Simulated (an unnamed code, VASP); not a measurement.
**One calculation of CdP2C, two programs**

```
Cd C P
1.0
     2.87805    0.00000    0.00000
    -1.43903    2.49246    0.00000
     0.00000    0.00000    8.92380
Cd C P
1 1 2
Cartesian
  0.0000 1.6616 0.7990
  1.4390 0.8308 4.6010
  0.0000 1.6616 3.7594
  1.4390 0.8308 6.4572
```

Alike in both runs: task single point; functional PBE; k mesh 9 × 9 × 2; occupations fermi-dirac, width 0.02 eV; no spin polarisation.

|  | VASP | unnamed code |
| --- | --- | --- |
| version | VASP 6.6.1 | unnamed code |
| potentials or method | VASP PAW PBE potentials, release 64 (Cd, C, P) | plane waves |
| plane-wave cutoff (eV) | 520 | 420 |
| valence electrons in the cell | 26 | 34 |

```csv
,VASP,unnamed code,unnamed code less VASP
pressure (GPa),1.7,1.8,+0.11
largest component of the traceless stress (GPa),0.15,0.34,+0.191
rms of the force components (eV/Å),0.098,0.120,+0.0227
```

Atom by atom the forces differ by 0.027 eV/Å (rms over components). The functional is the same, so the differences come from potentials, cutoffs and numerics. The two sets of potentials don't hold the same shells in valence.

Time and hardware:

|  | VASP | unnamed code |
| --- | --- | --- |
| wall time | not given | 2.4 s |
| run on | 1 core | 4 threads |
| processor | Intel Xeon 6975P-C (Granite Rapids) | Arm Neoverse N1 |
| launch command | `mpirun -np 1 vasp_std > vasp.out` | `dft run input.yaml --threads 4 --pin off --max-ram 3686MiB --backend cpu --events-out ev --progress --plain --runs-dir out` |

Each time is that of a single run on a shared host, so it is rough. A run may also have computed things that aren't shown. The unnamed code was a development build.
